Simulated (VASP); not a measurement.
Level of theory: PBE GGA with D3 dispersion (Becke-Johnson damping), VASP's PBE PAW potentials (set 64) (plane waves; VASP).

The input files of a VASP run:

**INCAR**
```
NELM  =  100   ! most electronic steps
LASPH  =  .TRUE.   ! aspherical one-centre terms
IVDW  =  12   ! D3, Becke-Johnson
ISIF  =  3   ! ions, shape and volume
IBRION  =  2   ! conjugate gradients
LWAVE  =  .FALSE.
ISMEAR  =  1
SYSTEM  =  SrVO3
EDIFFG  =  -0.02   ! ionic stop
EDIFF  =  1E-6
NSW  =  60
LREAL  =  .FALSE.
LMAXMIX  =  4   ! l cut-off of mixed one-centre charges
ALGO  =  Normal   ! blocked Davidson
ENCUT  =  520
LCHARG  =  .FALSE.
GGA  =  PE
SIGMA  =  0.1
PREC  =  Accurate
```

**KPOINTS**
```
Automatic mesh
0
Gamma
7 7 7
0 0 0
```

File POSCAR:
```
SrVO3
1.0
  3.8400000000   0.0000000000   0.0000000000
  0.0000000000   3.8400000000   0.0000000000
  0.0000000000   0.0000000000   3.8400000000
Sr V O
1 1 3
Cart
  0.0000000000   0.0000000000   0.0000000000
  1.9200000000   1.9200000000   1.9200000000
  1.9200000000   0.0000000000   1.9200000000
  0.0000000000   1.9200000000   1.9200000000
  1.9200000000   1.9200000000   0.0000000000
```

POTCAR, in this order: Sr_sv V_sv O (PBE.64 set). Program: vasp_std.

**Question.** Predict the energy per atom (σ→0), dispersion energy, volume per atom, band gap (on the k-mesh).

**Answer.** 
- energy per atom (σ→0): -8123 meV/atom
- dispersion energy: -1.334 eV
- band gap (on the k-mesh): none (metal, semimetal or under 0.01 eV)
- volume per atom: 11.30 Å³/atom

File OSZICAR:
```
...
DAV:   2    -0.392818143249E+02    0.13529E-02   -0.74735E-03  1024   0.883E-01    0.147E-01
DAV:   3    -0.392815572484E+02    0.25708E-03   -0.27367E-03  1024   0.411E-01    0.118E-01
DAV:   4    -0.392814453886E+02    0.11186E-03   -0.50806E-04  1192   0.220E-01    0.389E-02
DAV:   5    -0.392814396607E+02    0.57279E-05   -0.46392E-05  1416   0.458E-02    0.343E-02
DAV:   6    -0.392814405404E+02   -0.87970E-06   -0.22980E-05  1144   0.283E-02    0.161E-02
DAV:   7    -0.392814381175E+02    0.24229E-05   -0.10305E-05  1144   0.190E-02    0.342E-03
DAV:   8    -0.392814378383E+02    0.27919E-06   -0.50591E-07   504   0.502E-03
   3 F= -.40615818E+02 E0= -.40614823E+02  d E =-.212185E-03
```

The compound is SrVO3 in the cubic perovskite structure. This run relaxes it. Symmetry was kept, so distortions that lower it aren't found. The run is not spin-polarised, so no magnetic state was tried. The electron count is odd and the run is not spin-polarised, which forces a metal.
